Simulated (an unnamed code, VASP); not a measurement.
# Si2Ni (NiSi2 strained to the junction's net) in two plane-wave programs, part 2 of 2

Aim: how closely do two programs agree when they are given the same cell, functional and k mesh? Of the first pair: The structure shown is the start of the unnamed-code relaxation below; VASP solves that cell, so the two are compared at the walk's first step.

VASP 6.6.1 and the unnamed code.

So far: Set-up; the unnamed code: relaxation, PBE; VASP: single point, PBE, start cell, pair 1.

## Step 3: VASP: single point, PBE, start cell, pair 1 (continued)

Level of this step: PBE, no spin polarisation; plane waves and PAW (Si, Ni) (VASP).

Numbers of over 12 decimals in the logs are rounded to 6 here.

Parts of OUTCAR (step 3):

```text
ion  position               nearest neighbor table
   1  0.000  0.000  0.000-   9 2.35   7 2.35   7 2.35   7 2.35   2 2.72   6 2.72   2 2.72   6 2.72
                             6 2.72   2 2.72
   2  0.667  0.333  0.167-   8 2.35   7 2.35   7 2.35   7 2.35   3 2.72   3 2.72   1 2.72   1 2.72
                             1 2.72   3 2.72
   3  0.333  0.667  0.333-   7 2.35   8 2.35   8 2.35   8 2.35   4 2.72   4 2.72   4 2.72   2 2.72
                             2 2.72   2 2.72
   4  0.000  0.000  0.500-   9 2.35   8 2.35   8 2.35   8 2.35   3 2.72   3 2.72   3 2.72   5 2.72
                             5 2.72   5 2.72
   5  0.667  0.333  0.667-   8 2.35   9 2.35   9 2.35   9 2.35   6 2.72   6 2.72   4 2.72   4 2.72
                             4 2.72   6 2.72
   6  0.333  0.667  0.833-   7 2.35   9 2.35   9 2.35   9 2.35   5 2.72   5 2.72   1 2.72   1 2.72
                             1 2.72   5 2.72
   7  0.333  0.667  0.083-   6 2.35   3 2.35   1 2.35   2 2.35   2 2.35   1 2.35   1 2.35   2 2.35

  LATTYP: Found a hexagonal cell.
 ALAT       =     3.8400000000
 C/A-ratio  =     2.4490450521

 Subroutine GETGRP returns: Found 12 space group operations
 (whereof  6 operations were pure point group operations)

The static configuration has the point symmetry C_3v.
 The point group associated with its full space group is D_3d.

 Found     50 irreducible k-points:

   k-points           NKPTS =     50   k-points in BZ     NKDIM =     50   number of bands    NBANDS=     36

   dimension x,y,z NGX =    30 NGY =   30 NGZ =   70
   dimension x,y,z NGXF=    60 NGYF=   60 NGZF=  140

   ENCUT  =  520.0 eV  38.22 Ry    6.18 a.u.   7.14  7.14 17.49*2*pi/ulx,y,z

   NELECT =      54.0000    total number of electrons

 k-points in reciprocal lattice and weights: Automatic mesh
   0.00000000  0.00000000  0.00000000       0.002
   0.08333333 -0.00000000  0.00000000       0.014
   0.16666667 -0.00000000  0.00000000       0.014
   0.25000000  0.00000000  0.00000000       0.014
   0.33333333 -0.00000000  0.00000000       0.014
   0.41666667  0.00000000  0.00000000       0.014
   0.50000000  0.00000000  0.00000000       0.007
   0.08333333  0.08333333  0.00000000       0.014
   0.16666667  0.08333333  0.00000000       0.028
[...]
-0.25000000 -0.41666667  0.33333333       0.028
   0.33333333  0.33333333  0.33333333       0.009

 average (electrostatic) potential at core
       1 -80.0766       2 -80.0767       3 -80.0767       4 -80.0767       5 -80.0767
       6 -80.0767       7 -82.4765       8 -82.4765       9 -82.4765

 E-fermi :  10.2087

 k-point     1 :       0.0000    0.0000    0.0000
  band No.  band energies     occupation
    ...
     21       9.5308      1.99773
     22       9.5308      1.99773
     23       9.5308      1.99773
     24       9.5308      1.99773
     25       9.8498      1.94623
     26      11.6619      0.00000
     27      11.6619      0.00000
     28      11.9309      0.00000
     29      11.9309      0.00000
     30      11.9354      0.00000
    ...

 k-point     2 :       0.0833   -0.0000    0.0000
  band No.  band energies     occupation
    ...
     21       8.6888      2.00000
     22       8.9679      1.99999
     23       9.3589      1.99959
     24       9.7633      1.97701
     25       9.7759      1.97396
     26      11.0085      0.00067
     27      11.2120      0.00009
     28      11.2216      0.00008
     29      11.7903      0.00000
     30      11.8371      0.00000
    ...

 k-point     3 :       0.1667   -0.0000    0.0000
  band No.  band energies     occupation
    ...
     21       7.8992      2.00000
     22       8.3434      2.00000
     23       8.6484      2.00000
     24       9.0970      1.99997
     25       9.5428      1.99744
     26      10.3660      0.34372
     27      10.5300      0.07741
     28      10.6657      0.02051
     29      11.5689      0.00000
     30      11.6330      0.00000
    ...

  Total        0.5163815      0.5163816      1.5366406      0.0000000     -0.0000000      0.0000000
  in kB        6.8890621      6.8890640     20.5003727      0.0000000     -0.0000000      0.0000000
  external PRESSURE =      11.4261663 kB  Pullay stress =       0.0000000 kB

  energy-cutoff  :      520.00
  volume of cell :      120.09
      direct lattice vectors                 reciprocal lattice vectors
     3.840000000  0.000000000  0.000000000     0.260416667  0.150351612  0.000000000
    -1.920000000  3.325538000  0.000000000     0.000000000  0.300703225  0.000000000
     0.000000000  0.000000000  9.404333000     0.000000000  0.000000000  0.106333963

 POSITION                                       TOTAL-FORCE (eV/Angst)
 -----------------------------------------------------------------------------------
      0.00000      0.00000      0.00000        -0.000000     -0.000000     -0.033422
      1.92000      1.10851      1.56739        -0.000000      0.000000      0.033422
      0.00000      2.21702      3.13478         0.000000     -0.000000     -0.033422
      0.00000      0.00000      4.70217         0.000000      0.000000      0.033422
      1.92000      1.10851      6.26955        -0.000000     -0.000000     -0.033422
      0.00000      2.21702      7.83694        -0.000000      0.000000      0.033422
      0.00000      2.21702      0.78369         0.000000      0.000000      0.000000
      1.92000      1.10851      3.91847        -0.000000      0.000000      0.000000
      0.00000      0.00000      7.05325        -0.000000      0.000000      0.000000
 -----------------------------------------------------------------------------------
    total drift:                               -0.000000     -0.000000     -0.000044

  FREE ENERGIE OF THE ION-ELECTRON SYSTEM (eV)
  ---------------------------------------------------
  free  energy   TOTEN  =       -52.1382382192 eV

  energy  without entropy=      -52.0481166690  energy(sigma->0) =      -52.09317744

 total charge
# of ion       s       p       d       tot
------------------------------------------
    1        0.742   0.836   0.000   1.578
    2        0.742   0.836   0.000   1.578
    3        0.742   0.836   0.000   1.578
    4        0.742   0.836   0.000   1.578
    5        0.742   0.836   0.000   1.578
    6        0.742   0.836   0.000   1.578
    7        0.552   0.782   8.439   9.773
    8        0.552   0.782   8.439   9.773
    9        0.552   0.782   8.439   9.773
--------------------------------------------------
tot          6.109   7.363  25.318  38.790

[... 3 further parts left out ...]
```

This run has no spin polarisation, so a moment on Ni, if there is one, isn't seen.

## Step 4: Comparison

Known differences besides the potentials themselves: the data sets hold 78 valence electrons in the unnamed code (on its default PAW (the set named soft_2) files) and 54 in VASP; the cutoff is 420 eV in the unnamed code and 520 eV in VASP. Total energies have different zeros and are not compared.

The forces differ by 0.3 meV/Å r.m.s.; no other quantity is compared for this pair.

## Step 5: unnamed code: relaxation, PBE

This run makes the geometry at which the two programs are then compared. The cell compared in this pair holds 121.17 Å³, against 120.09 Å³ for the pair before.

The structure compared here is the end of the unnamed-code relaxation.

This is the run of step 2 again, met here at its other cell.

## Step 6: VASP: single point, PBE, cell relaxed in part, pair 2

The same cell, functional, mesh and smearing now go to VASP, with its own data sets.

The input, INCAR:

```
SYSTEM = Si2Ni
PREC = Accurate
ENCUT = 600
EDIFF = 1E-06
NELM = 120
ISMEAR = -1
SIGMA = 0.1
LREAL = .FALSE.
ALGO = Normal
GGA = PE
NBANDS = 36
LASPH = .TRUE.
LORBIT = 11
LWAVE = .FALSE.
LCHARG = .FALSE.
ISIF = 2
GGA_COMPAT = .FALSE.
KPAR = 2
```

The input, POSCAR:

```
Si2Ni
1.0
    3.8400000000      0.0000000000      0.0000000000
   -1.9200000000      3.3255375505      0.0000000000
    0.0000000000      0.0000000000      9.4882396742
Si Ni
6 3
Direct
    0.0000000000      0.0000000000      0.9989641903
    0.6666666667      0.3333333333      0.1677024763
    0.3333333333      0.6666666667      0.3322975237
    0.0000000000      0.0000000000      0.5010358097
    0.6666666667      0.3333333333      0.6656308570
    0.3333333333      0.6666666667      0.8343691430
    0.3333333333      0.6666666667      0.0833333333
    0.6666666667      0.3333333333      0.4166666667
    0.0000000000      0.0000000000      0.7500000000
```

The input, KPOINTS:

```
Automatic mesh
0
Gamma
12 12 3
0 0 0
```

The projector-augmented-wave data sets are Si and Ni (PBE family, release 64).

On the command line:

```bash
> mpirun -np 2 vasp_std
```

What it wrote:

```text
[... set-up lines as in an earlier step ...]
 entering main loop
       N       E                     dE             d eps       ncg     rms          rms(c)
DAV:   1     0.355482001161E+03    0.35548E+03   -0.24871E+04  3600   0.175E+03
DAV:   2    -0.247109985408E+02   -0.38019E+03   -0.36596E+03  3604   0.367E+02
DAV:   3    -0.568286918699E+02   -0.32118E+02   -0.30842E+02  4240   0.118E+02
DAV:   4    -0.581310189671E+02   -0.13023E+01   -0.12898E+01  4484   0.218E+01
[...]
DAV:  13    -0.521458069579E+02    0.73350E-04   -0.53576E-04  4636   0.369E-01    0.253E-02
DAV:  14    -0.521458133676E+02   -0.64097E-05   -0.59221E-05  4584   0.674E-02    0.261E-02
DAV:  15    -0.521458137609E+02   -0.39326E-06   -0.36626E-06  3956   0.120E-02
   1 F= -.52145814E+02 E0= -.52101350E+02  d E =-.889270E-01
```

Parts of OUTCAR (step 6):

```text
  Total       -0.1717656     -0.1717656     -0.0097818     -0.0000000      0.0000000      0.0000000
  in kB       -2.2712658     -2.2712658     -0.1293447     -0.0000000      0.0000000      0.0000000
  external PRESSURE =      -1.5572921 kB  Pullay stress =       0.0000000 kB

 POSITION                                       TOTAL-FORCE (eV/Angst)
 -----------------------------------------------------------------------------------
      0.00000      0.00000      9.47841        -0.000000     -0.000000     -0.003586
      1.92000      1.10851      1.59120         0.000000     -0.000000      0.003586
     -0.00000      2.21703      3.15292         0.000000      0.000000     -0.003586
      0.00000      0.00000      4.75395        -0.000000      0.000000      0.003586
      1.92000      1.10851      6.31567         0.000000     -0.000000     -0.003586
     -0.00000      2.21703      7.91669         0.000000     -0.000000      0.003586
     -0.00000      2.21703      0.79069         0.000000     -0.000000      0.000000
      1.92000      1.10851      3.95343        -0.000000      0.000000      0.000000
      0.00000      0.00000      7.11618         0.000000     -0.000000      0.000000
 -----------------------------------------------------------------------------------
    total drift:                                0.000000     -0.000000     -0.000000

  FREE ENERGIE OF THE ION-ELECTRON SYSTEM (eV)
  ---------------------------------------------------
  free  energy   TOTEN  =       -52.1458137609 eV

  energy  without entropy=      -52.0568867147  energy(sigma->0) =      -52.10135024

[... 1 part as in an earlier step ...]

[... 2 further parts left out ...]
[key lines of the parts left out:]
E-fermi :  10.0749
```

The run ends at a pressure of -0.16 GPa, with forces up to 0.0036 eV/Å.

## Step 7: Comparison

What differs besides the data sets and the points named for the pairs above, as far as they apply: the data sets hold 78 valence electrons in the unnamed code (on its default PAW (the set named soft_2) files) and 54 in VASP; the cutoff is 420 eV in the unnamed code and 600 eV in VASP; the unnamed code's pressure holds a Pulay correction, VASP's none. Total energies have different zeros and are not compared.

The two programs side by side:

```csv
quantity,unnamed code,VASP,difference
pressure (GPa),-0.12,-0.16,+0.04
```

## Step 8: Results

```
r.m.s. force difference (single point, PBE, start cell, pair 1)          : 0.3 meV/Å
difference in pressure (single point, PBE, cell relaxed in part, pair 2) : 0.038 GPa
```

What this shows: The difference in pressure is 0.038 GPa (single point, PBE, cell relaxed in part, pair 2), within the 1 GPa picked in this series as the mark of a large difference. The data sets hold unlike numbers of valence electrons (78 in the unnamed code and 54 in VASP), so part of the differences may come from the potentials. How closely two codes agree says nothing of how well the functional describes the real material.

[Lines on the potential files, build, host, timing and source positions are cut from VASP's logs without a mark.]

[Logs are printed without paths, hosts, clocks, repeated set-up lines and the standing remarks that a program may print on its own settings, such as how far it seeks lower states.]

[Hosts, paths, dates, database ids (printed as entryN), source tags and the programs' standing remarks are cut or masked in the printed files.]

[VASP runs that did not converge can be left out without a line of their own.]
